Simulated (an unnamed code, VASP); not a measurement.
# ZrS2: VASP beside the unnamed code

Aim: how closely do two programs agree when they are given the same cell, functional and k mesh? The structure shown is the end of the unnamed-code relaxation below.

Calculated with the unnamed code; plane waves, with VASP 6.6.1 beside it; PBE with D3(BJ).

**1. The starting structure**

The cell holds 9 atoms: 3 Zr and 6 S. Its edges and angles: a = 3.640 Å, b = 3.640 Å, c = 29.198 Å, α = 90.0°, β = 90.0°, γ = 120.0°. Vacuum lies along c.

**2. The unnamed code: relaxation, PBE with D3(BJ)**

The unnamed code runs on its PAW soft_1 files.

This run makes the geometry at which the two programs are then compared.

File input.yaml:

```yaml
crystal:
  lattice:
    - [3.6215, 0.0, 0.0]
    - [-1.81075, 3.136311, 0.0]
    - [0.0, 0.0, 29.19845]
  atoms:
    - { symbol: Zr, position: [0.0, 0.0, 0.30649658] }
    - { symbol: Zr, position: [0.0, 0.0, 0.5] }
    - { symbol: Zr, position: [0.0, 0.0, 0.69350342] }
    - { symbol: S, position: [0.66666667, 0.33333333, 0.25686295] }
    - { symbol: S, position: [0.66666667, 0.33333333, 0.45036637] }
    - { symbol: S, position: [0.33333333, 0.66666667, 0.35613021] }
    - { symbol: S, position: [0.66666667, 0.33333333, 0.64386979] }
    - { symbol: S, position: [0.33333333, 0.66666667, 0.54963363] }
    - { symbol: S, position: [0.33333333, 0.66666667, 0.74313705] }
kpoints:
  mp_grid: { grid: [11, 11, 2] }
scf:
  occupations: { method: fermi_dirac, width: 0.02 }
hamiltonian:
  xc: pbe
  pseudopotentials: { kind: paw, paw: { folder: soft_1 } }
  dispersion: d3bj
basis:
  ecutwfc: 600
output:
  forces: true
  stress: true
relax:
  f_tol: 0.005
  max_steps: 70
  cell: { stress_tol: 0.02, p_target: 0, fix: [c, alpha, beta, gamma] }
```

Started as:

```console
$ dft run input.yaml --threads 4 --pin off --max-ram 10240MiB --backend cpu --events-out ev --progress --plain --runs-dir out
```

Numbers of over 12 decimals in the logs are rounded to 6 here.

The program printed:

```text
Warning: crystal.symmetry: narrowed to the stabiliser of the fixed cell quantities (relax.cell.fix) — unitary ops 12 → 4. The narrowing is safe, since a smaller group never makes results wrong: the run goes on under it, on as many k-points as the starting group would need, or more. Excluded: 8 operations that would move a fixed cell quantity at a test strain (relax.cell.fix fixes c, alpha, beta, gamma). The cell can leave their symmetry as it relaxes.
Engine: dft, aarch64-unknown-linux-gnu
Pseudopotentials: kind: paw
Pseudopotential: Zr, paw, valence charge 12, recommended cutoff 420 eV (normal), soft_1/Zr.paw
Pseudopotential: S, paw, valence charge 6, recommended cutoff 420 eV (normal), soft_1/S.paw
Functional definition: PBE
  parameter kappa = 0.804
  parameter beta = 0.066725
  exchange = pbe_x(kappa = kappa, mu = beta*pi^2/3)
  correlation = pbe_c(beta = beta)
Crystal: 9 atoms, lattice volume = 331.640 Å³
Basis set: ecut = 600 eV, 11067 PW (Γ), exchange–correlation on 60×60×480 points (8 copies of the dense FFT grid, shifted against one another)
Bands: 45, of which v1, the nominal top of the filled ones, is band 36 counted from 1 (35 counted from 0)
Symmetry: 4 space group operations
k-points: 72 of 242
Non-local potential: Zr, projectors of the file, l = 0: 3, l = 1: 2, l = 2: 2, l = 3: 1
Non-local potential: S, projectors of the file, l = 0: 2, l = 1: 2, l = 2: 1
PAW form: soft (Blöchl's): semilocal exchange-correlation on the pseudo side does not see the compensation charge
PAW one-centre angular grid: Zr, 590 points (default); XC on 64 Gauss nodes
PAW one-centre angular grid: S, 110 points (default); XC on 64 Gauss nodes
Initial density: superposition of atomic densities (neutral atoms: chi_scale 0, normalization atom)
Initial wavefunctions: pseudopotential atomic-orbital guess
Functional: x = pbe(κ = 0.804, μ = 0.219515), c = pbe(β = 0.066725)
SCF iter   1: F=—  HF=-17983.086277 eV  |F-HF|=—  |Δ(HF+E_count)|=         —  Δρ=3.94e-2  dr2=7.95e0  ethr=3.10e-3  ⟨swp⟩=8.9  Hψ=16439  notcnv=0
preconditioner: auto → Resta (q_TF=auto, 2.115 Å⁻¹)  ε∞=4.1  [insulator: Δε(μ)=1.775 eV  Ē_g=8.071 eV  σ=0.020 eV  W_gap=1.00  n_scr=60 (ndim 8)  ℏωp=14.1 eV  f_vac=0.399  D(μ)=0.00/eV (n_scr^D=0)  ε∞_Penn≈4.1  vacuum switching on, ρ_ref=4.7e-3 e/Å³]
SCF iter   2: F=—  HF=-17980.915224 eV  |F-HF|=—  |Δ(HF+E_count)|=    2.17e0  Δρ=1.56e-2  dr2=1.09e0  ethr=3.10e-3  ⟨swp⟩=4.4  Hψ=7662  notcnv=0  defer=224
SCF iter   3: F=—  HF=-17980.749757 eV  |F-HF|=—  |Δ(HF+E_count)|=   1.65e-1  Δρ=6.87e-3  dr2=1.45e-1  ethr=1.52e-3  ⟨swp⟩=2.0  Hψ=4727  notcnv=0  defer=224
SCF iter   4: F=—  HF=-17980.749239 eV  |F-HF|=—  |Δ(HF+E_count)|=   5.18e-4  Δρ=2.18e-3  dr2=1.71e-2  ethr=2.01e-4  ⟨swp⟩=2.4  Hψ=5012  notcnv=0  defer=224
SCF iter   5: F=—  HF=-17980.753633 eV  |F-HF|=—  |Δ(HF+E_count)|=   4.39e-3  Δρ=5.28e-4  dr2=4.10e-3  ethr=2.37e-5  ⟨swp⟩=2.1  Hψ=5037  notcnv=0  defer=224
SCF iter   6: F=—  HF=-17980.753562 eV  |F-HF|=—  |Δ(HF+E_count)|=   7.03e-5  Δρ=2.81e-4  dr2=9.12e-4  ethr=5.70e-6  ⟨swp⟩=2.0  Hψ=4166  notcnv=0  defer=224
SCF iter   7: F=—  HF=-17980.753641 eV  |F-HF|=—  |Δ(HF+E_count)|=   7.86e-5  Δρ=8.42e-5  dr2=6.05e-5  ethr=1.27e-6  ⟨swp⟩=2.0  Hψ=4410  notcnv=0  defer=224
SCF iter   8: F=—  HF=-17980.753872 eV  |F-HF|=—  |Δ(HF+E_count)|=   2.31e-4  Δρ=3.65e-5  dr2=1.39e-5  ethr=8.41e-8  ⟨swp⟩=2.0  Hψ=4864  notcnv=0  defer=224
SCF iter   9: F=—  HF=-17980.753870 eV  |F-HF|=—  |Δ(HF+E_count)|=   1.93e-6  Δρ=1.47e-5  dr2=1.62e-6  ethr=1.93e-8  ⟨swp⟩=2.0  Hψ=4268  notcnv=0  defer=224
SCF iter  10: F=-17980.753870 eV  HF=-17980.753870 eV  |F-HF|=6.67e-9  |Δ(HF+E_count)|=   1.21e-8  Δρ=2.31e-6  dr2=3.39e-8  ethr=1.39e-10  ⟨swp⟩=4.6  Hψ=15390  notcnv=0
SCF 1 converged in 10 iterations: F = -17980.753870 eV  dr2 = 3.39e-8
  greatest PAW one-centre occupation: 0.997 electrons in one spin orbital (limit 2), on the Zr atom at site 2 (counted from 0), in its partial waves of l = 0
relax step   1: F+E_penalty+E_count = -17980.75387007 eV  Δ(F+E_penalty+E_count) = +0.000e0 eV  max|allowed force component| = 2.486e-1 eV/Å  Δτ_max = 0.0000 Å  P = +1.048 GPa  Ω = 331.640 Å³  fix = [c, alpha, beta, gamma]  reactions: c +1.081 GPa; alpha +0.000, beta -0.000, gamma +0.000 GPa/rad  (10 SCF iters, dr2 threshold 1.00e-7 eV, accepted)
[...]
relax step   4: F+E_penalty+E_count = -17980.77456417 eV  Δ(F+E_penalty+E_count) = -9.386e-6 eV  max|allowed force component| = 6.431e-3 eV/Å  Δτ_max = 0.0088 Å  P = -0.006 GPa  Ω = 334.829 Å³  energy of the carried Pulay correction = -9.528e-6 eV  fix = [c, alpha, beta, gamma]  reactions: c -0.025 GPa; alpha -0.000, beta +0.000, gamma -0.000 GPa/rad  (8 SCF iters, dr2 threshold 1.11e-9 eV, accepted)
[...]
relax step   5: F+E_penalty+E_count = -17980.77457961 eV  Δ(F+E_penalty+E_count) = -1.544e-5 eV  max|allowed force component| = 1.828e-3 eV/Å  Δτ_max = 0.0019 Å  P = -0.001 GPa  Ω = 334.978 Å³  energy of the carried Pulay correction = -9.971e-6 eV  fix = [c, alpha, beta, gamma]  reactions: c -0.001 GPa; alpha -0.000, beta +0.000, gamma +0.000 GPa/rad  (6 SCF iters, dr2 threshold 2.58e-9 eV, accepted)
[...]
relax step   6: F+E_penalty+E_count = -17980.77458884 eV  Δ(F+E_penalty+E_count) = -9.223e-6 eV  max|allowed force component| = 1.819e-3 eV/Å  Δτ_max = 0.0000 Å  P = -0.001 GPa  Ω = 334.978 Å³  fix = [c, alpha, beta, gamma]  reactions: c -0.001 GPa; alpha -0.000, beta +0.000, gamma -0.000 GPa/rad  stress off target by 1.04e-3 GPa on what of the cell is left free  SCF on the basis re-selected at this cell (its energy is not comparable with the rows above)  (8 SCF iters)
basis re-selected at this cell: Δ(F+E_penalty+E_count) = -9.223e-6 eV, ΔP = -0.000 GPa vs the last step (what re-selecting the basis moved, of the pressure what is left beyond the Pulay correction that the steps carried, after the strain that the cell walked since its last selection, with what the two solves' SCF thresholds leave and, on support functions, any second-order correction that the steps lacked; it is no m [...]
SCF converged after 8 iterations
Free energy (F): -17980.774589 eV
Harris-Foulkes:  -17980.774589 eV  (|F-HF|=2.07e-10)
Internal energy: -17980.774589 eV  (E = F + TS)
E sigma→0 (E₀):  -17980.774589 eV
Fermi energy:    2.261147 eV
--- Per-component energies (eV) ---
  E_band       = -871.189636
  E_kinetic    = 1582.395500
  E_local      = -40140.134449  (includes V_loc(G=0)·N_el)
  E_nonlocal   = 424.992204
  E_hartree    = 19324.246691
  E_xc         = -1000.466613
  E_vxc        = -1048.083681  (∫ρ·V_xc dr)
  E_paw        = -12541.205441  (= ΣΔE_a)
  E_vpaw       = -338.852812  (= ΣTr[D̂ρ^β])
  E_aug_tail   = -0.000013  (compensation charges beyond the density's cutoff)
  E_ewald      = 14372.292903
  E_disp       = -2.895370  (pairwise vdW)
  E_smearing   = -0.000000  (= −TS)
  E_closure    = -0.000000  (closes the sum)
  Σ components = -17980.774589   (vs F -17980.774589, Δ=0.00e0)
--- Forces (eV/Å), atoms counted from 1 ---
  atom   1  Zr    -0.00000001     0.00000001    -0.00001398
  atom   2  Zr    -0.00000000     0.00000000     0.00000000
  atom   3  Zr     0.00000001    -0.00000001     0.00001398
  atom   4  S      0.00000002    -0.00000001    -0.00181946
  atom   5  S     -0.00000000     0.00000000    -0.00139709
  atom   6  S      0.00000001    -0.00000001     0.00127838
  atom   7  S     -0.00000001     0.00000001    -0.00127838
  atom   8  S      0.00000000    -0.00000000     0.00139709
  atom   9  S     -0.00000002     0.00000001     0.00181946
  max |Σ_I F_I| component: 0.00e0 eV/Å
--- Stress (GPa, compression-positive) ---
       -0.001042       0.000000      -0.000000
        0.000000      -0.001042       0.000000
       -0.000000       0.000000      -0.001450
  P = ⅓ Tr σ = -0.0012 GPa (-0.012 kbar)
--- Relaxed structure (5 steps of the walk, 5 accepted, 1 SCFs on fresh bases) ---
  F+E_penalty+E_count = -17980.77458884 eV   max|allowed force component| = 1.819e-3 eV/Å   (the final SCF, on the basis selected at the relaxed cell)
  cell:  # Å, volume = 334.9778 Å³
    - [3.639677, -2.1733302735577267e-18, 0]
    - [-1.819838, 3.152052, 0]
    - [0, 0, 29.19845]
  atoms:
    - { symbol: Zr, position: [-2.0466285484987277e-8, 2.046628548498729e-8, 0.303737] }
    - { symbol: Zr, position: [0, 0, 0.5] }
    - { symbol: Zr, position: [2.046628548498725e-8, -2.04662854849873e-8, 0.696263] }
    - { symbol: S, position: [0.666667, 0.333333, 0.253657] }
    - { symbol: S, position: [0.666667, 0.333333, 0.450050] }
    - { symbol: S, position: [0.333333, 0.666667, 0.353712] }
    - { symbol: S, position: [0.666667, 0.333333, 0.646288] }
    - { symbol: S, position: [0.333333, 0.666667, 0.549950] }
    - { symbol: S, position: [0.333333, 0.666667, 0.746343] }
```

Together with a second run for the bands and any earlier pass of the relaxation (not shown), it took 3 min on 4 threads of Arm Neoverse V1, shared host.

Reading the cycles: dr2 is the Hartree energy of the density residual (eV), the measure of convergence; HF is the Harris–Foulkes estimate of the energy, which meets the free energy F at convergence.

**3. VASP: single point, PBE with D3(BJ)**

The same cell, functional, mesh and smearing now go to VASP, with its own data sets.

Lines of VASP's logs that name or quote its potential files are left out.

File INCAR:

```
SYSTEM = ZrS2
PREC = Accurate
ENCUT = 500
EDIFF = 1E-06
NELM = 120
ISMEAR = -1
SIGMA = 0.02
LREAL = .FALSE.
ALGO = Normal
GGA = PE
IVDW = 12
NBANDS = 45
LASPH = .TRUE.
LORBIT = 11
LWAVE = .FALSE.
LCHARG = .FALSE.
ISIF = 2
GGA_COMPAT = .FALSE.
EFERMI = MIDGAP
KPAR = 2
```

File POSCAR:

```
ZrS2
1.0
    3.6396765250      0.0000000000      0.0000000000
   -1.8198382625      3.1520523322      0.0000000000
    0.0000000000      0.0000000000     29.1984500000
Zr S
3 6
Direct
    0.9999999795      0.0000000205      0.3037371693
    0.0000000000      0.0000000000      0.5000000000
    0.0000000205      0.9999999795      0.6962628307
    0.6666666454      0.3333333546      0.2536569544
    0.6666666664      0.3333333336      0.4500497218
    0.3333333123      0.6666666877      0.3537119159
    0.6666666877      0.3333333123      0.6462880841
    0.3333333336      0.6666666664      0.5499502782
    0.3333333546      0.6666666454      0.7463430456
```

File KPOINTS:

```
Automatic mesh
0
Gamma
11 11 2
0 0 0
```

Potentials, in the order of the species: Zr_sv and S (PBE family, release 64).

Started as:

```console
$ mpirun -np 2 vasp_std
```

The program printed:

```text
[banner, memory and clock lines left out]
running    2 mpi-ranks, on    1 nodes
 distrk:  each k-point on    1 cores,    2 groups
 distr:  one band on    1 cores,    1 groups

 POSCAR found type information on POSCAR ZrS
 POSCAR found :  2 types and       9 ions
 LDA part: xc-table for (Slater+PW92), standard interpolation
 POSCAR, INCAR and KPOINTS ok, starting setup
 FFT: planning ... GRIDC
 FFT: planning ... GRID_SOFT
 FFT: planning ... GRID
 WAVECAR not read
 entering main loop
       N       E                     dE             d eps       ncg     rms          rms(c)
DAV:   1     0.654156823308E+03    0.65416E+03   -0.33073E+04  3104   0.134E+03
DAV:   2    -0.196906877046E+01   -0.65613E+03   -0.64197E+03  3686   0.351E+02
DAV:   3    -0.647931637222E+02   -0.62824E+02   -0.61829E+02  3936   0.937E+01
DAV:   4    -0.701936156336E+02   -0.54005E+01   -0.53883E+01  5104   0.248E+01
DAV:   5    -0.703790778935E+02   -0.18546E+00   -0.18542E+00  4268   0.394E+00    0.283E+01
DAV:   6    -0.642622984138E+02    0.61168E+01   -0.22052E+01  3191   0.176E+01    0.143E+01
DAV:   7    -0.641408009778E+02    0.12150E+00   -0.29461E+00  4667   0.590E+00    0.526E+00
DAV:   8    -0.641672778387E+02   -0.26477E-01   -0.26129E-01  3744   0.214E+00    0.172E+00
DAV:   9    -0.641684543661E+02   -0.11765E-02   -0.23894E-02  4144   0.719E-01    0.867E-01
DAV:  10    -0.641679108749E+02    0.54349E-03   -0.53098E-03  3702   0.366E-01    0.297E-01
DAV:  11    -0.641677870738E+02    0.12380E-03   -0.33415E-04  4211   0.940E-02    0.947E-02
DAV:  12    -0.641676915689E+02    0.95505E-04   -0.20310E-04  3211   0.570E-02    0.698E-02
DAV:  13    -0.641676994113E+02   -0.78425E-05   -0.72058E-05  3601   0.267E-02    0.277E-02
DAV:  14    -0.641677494481E+02   -0.50037E-04   -0.30484E-05  2996   0.192E-02    0.154E-02
[...]
DAV:  18    -0.641679286067E+02   -0.74317E-05   -0.10905E-06  2196   0.294E-03    0.471E-03
DAV:  19    -0.641679396788E+02   -0.11072E-04   -0.15870E-07  1625   0.145E-03    0.307E-03
DAV:  20    -0.641679834382E+02   -0.43759E-04   -0.22405E-06  2277   0.381E-03    0.403E-03
DAV:  21    -0.641679874289E+02   -0.39907E-05   -0.17990E-07  1601   0.148E-03    0.310E-03
DAV:  22    -0.641679899019E+02   -0.24729E-05   -0.56274E-08  1445   0.772E-04    0.236E-03
DAV:  23    -0.641680022463E+02   -0.12344E-04   -0.94696E-07  2142   0.177E-03    0.166E-03
DAV:  24    -0.641680032695E+02   -0.10233E-05   -0.50412E-08  1595   0.696E-04    0.920E-04
DAV:  25    -0.641680037841E+02   -0.51458E-06   -0.27956E-08  1440   0.460E-04
   1 F= -.67062895E+02 E0= -.67062895E+02  d E =-.145300E-11
```

From OUTCAR (step 3):

```text
ion  position               nearest neighbor table
   1  1.000  0.000  0.304-   6 2.56   6 2.56   6 2.56   4 2.56   4 2.56   4 2.56
   2  0.000  0.000  0.500-   8 2.56   5 2.56   5 2.56   8 2.56   5 2.56   8 2.56
   3  0.000  1.000  0.696-   7 2.56   7 2.56   7 2.56   9 2.56   9 2.56   9 2.56
   4  0.667  0.333  0.254-   1 2.56   1 2.56   1 2.56
   5  0.667  0.333  0.450-   2 2.56   2 2.56   2 2.56
   6  0.333  0.667  0.354-   1 2.56   1 2.56   1 2.56
   7  0.667  0.333  0.646-   3 2.56   3 2.56   3 2.56
   8  0.333  0.667  0.550-   2 2.56   2 2.56   2 2.56
   9  0.333  0.667  0.746-   3 2.56   3 2.56   3 2.56

  LATTYP: Found a hexagonal cell.
 ALAT       =     3.6396765250
 C/A-ratio  =     8.0222651105

 Subroutine GETGRP returns: Found 12 space group operations
 (whereof 12 operations were pure point group operations)

The static configuration has the point symmetry D_3d.

 Found     32 irreducible k-points:

   k-points           NKPTS =     32   k-points in BZ     NKDIM =     32   number of bands    NBANDS=     45

   dimension x,y,z NGX =    28 NGY =   28 NGZ =  216
   dimension x,y,z NGXF=    56 NGYF=   56 NGZF=  432

   ENCUT  =  500.0 eV  36.75 Ry    6.06 a.u.   6.64  6.64 53.24*2*pi/ulx,y,z

   NELECT =      72.0000    total number of electrons

 k-points in reciprocal lattice and weights: Automatic mesh
   0.00000000  0.00000000  0.00000000       0.004
   0.09090909  0.00000000  0.00000000       0.025
   0.18181818  0.00000000  0.00000000       0.025
   0.27272727  0.00000000  0.00000000       0.025
   0.36363636  0.00000000  0.00000000       0.025
   0.45454545  0.00000000  0.00000000       0.025
   0.09090909  0.09090909  0.00000000       0.025
   0.18181818  0.09090909  0.00000000       0.050
   0.27272727  0.09090909  0.00000000       0.050
[...]
0.27272727  0.27272727  0.50000000       0.025
   0.36363636  0.27272727  0.50000000       0.025

 average (electrostatic) potential at core
       1 -83.5253       2 -83.5207       3 -83.5253       4 -90.0655       5 -90.1307
       6 -90.1272       7 -90.1272       8 -90.1307       9 -90.0655

 E-fermi :   0.7973

 k-point     1 :       0.0000    0.0000    0.0000
  band No.  band energies     occupation
    ...
     32       0.2069      2.00000
     33       0.2480      2.00000
     34       0.2480      2.00000
     35       0.3022      2.00000
     36       0.3022      2.00000
     37       1.9312      0.00000
     38       1.9312      0.00000
     39       1.9577      0.00000
     40       1.9577      0.00000
     41       1.9698      0.00000
    ...

 k-point     2 :       0.0909    0.0000    0.0000
  band No.  band energies     occupation
    ...
     32      -0.1872      2.00000
     33      -0.0916      2.00000
     34       0.0114      2.00000
     35       0.0777      2.00000
     36       0.2660      2.00000
     37       1.9913      0.00000
     38       2.0254      0.00000
     39       2.0439      0.00000
     40       2.2201      0.00000
     41       2.2485      0.00000
    ...

 k-point     3 :       0.1818    0.0000    0.0000
  band No.  band energies     occupation
    ...
     32      -0.4543      2.00000
     33      -0.3853      2.00000
     34      -0.3077      2.00000
     35      -0.1340      2.00000
     36       0.1905      2.00000
     37       1.8933      0.00000
     38       1.9137      0.00000
     39       1.9287      0.00000
     40       2.7668      0.00000
     41       2.7864      0.00000
    ...

 Edisp (eV)   -2.89489

  Total      -0.08212    -0.08212    -0.01790    -0.00000    -0.00000     0.00000
  in kB      -0.39278    -0.39278    -0.08561    -0.00000    -0.00000     0.00000
  external pressure =       -0.29 kB  Pullay stress =        0.00 kB

  energy-cutoff  :      500.00
  volume of cell :      334.98
      direct lattice vectors                 reciprocal lattice vectors
     3.639676525  0.000000000  0.000000000     0.274749691  0.158626808  0.000000000
    -1.819838263  3.152052332  0.000000000     0.000000000  0.317253616  0.000000000
     0.000000000  0.000000000 29.198450000     0.000000000  0.000000000  0.034248393

 POSITION                                       TOTAL-FORCE (eV/Angst)
 -----------------------------------------------------------------------------------
      3.63968      0.00000      8.86865         0.000000      0.000000     -0.000118
      0.00000      0.00000     14.59923        -0.000000      0.000000      0.000000
     -1.81984      3.15205     20.32980         0.000000     -0.000000      0.000118
      1.81984      1.05068      7.40639        -0.000000     -0.000000     -0.008107
      1.81984      1.05068     13.14075        -0.000000      0.000000     -0.006486
     -0.00000      2.10137     10.32784         0.000000     -0.000000      0.006359
      1.81984      1.05068     18.87061        -0.000000      0.000000     -0.006359
      0.00000      2.10137     16.05770        -0.000000      0.000000      0.006486
      0.00000      2.10137     21.79206        -0.000000      0.000000      0.008107
 -----------------------------------------------------------------------------------
    total drift:                               -0.000000     -0.000000     -0.000000

  FREE ENERGIE OF THE ION-ELECTRON SYSTEM (eV)
  ---------------------------------------------------
  free  energy   TOTEN  =       -67.0628948118 eV

  energy  without entropy=      -67.0628948118  energy(sigma->0) =      -67.06289481

 total charge
# of ion       s       p       d       tot
------------------------------------------
    1        2.174   6.025   1.450   9.649
    2        2.173   6.025   1.456   9.654
    3        2.174   6.025   1.450   9.649
    4        1.345   2.416   0.000   3.761
    5        1.346   2.415   0.000   3.761
    6        1.346   2.415   0.000   3.761
    7        1.346   2.415   0.000   3.761
    8        1.346   2.415   0.000   3.761
    9        1.345   2.416   0.000   3.761
--------------------------------------------------
tot         14.596  32.566   4.356  51.519

[... 3 further parts left out ...]
```

The run ends at a pressure of -0.03 GPa, with forces up to 0.0081 eV/Å.

**4. Side by side**

Known differences besides the potentials themselves: the cutoff is 600 eV in the unnamed code and 500 eV in VASP; the unnamed code's pressure holds a Pulay correction, VASP's none. Total energies have different zeros and are not compared.

The two programs side by side:

```tsv
quantity	unnamed code	VASP	difference
pressure (GPa)	0.00	-0.03	+0.03
gap on the k mesh (eV)	0.992	0.990	+0.001
```

The largest component of a force difference here is 6 meV/Å. A gap on the mesh is an upper bound, since the band edges may lie between its points. Where the cell holds vacuum, a pressure given here is an average over it and none of the material.

**5. Results**

- difference in gap on the k mesh (single point, PBE with D3(BJ)): 0.0015 eV

In words: The difference in gap on the k mesh is 0.0015 eV (single point, PBE with D3(BJ)), within the 0.08 eV picked in this series as the mark of a large difference. Such differences can come from data sets, numerical settings and the points named under the comparisons, not from the functional's error against experiment.

[Lines on the potential files, build, host, timing and source positions are cut from VASP's logs without a mark.]

[Logs are printed without paths, hosts, clocks, repeated set-up lines and the standing remarks that a program may print on its own settings, such as how far it seeks lower states.]

[Hosts, paths, dates, database ids (printed as entryN), source tags and the programs' standing remarks are cut or masked in the printed files.]

[VASP runs that did not converge can be left out without a line of their own.]
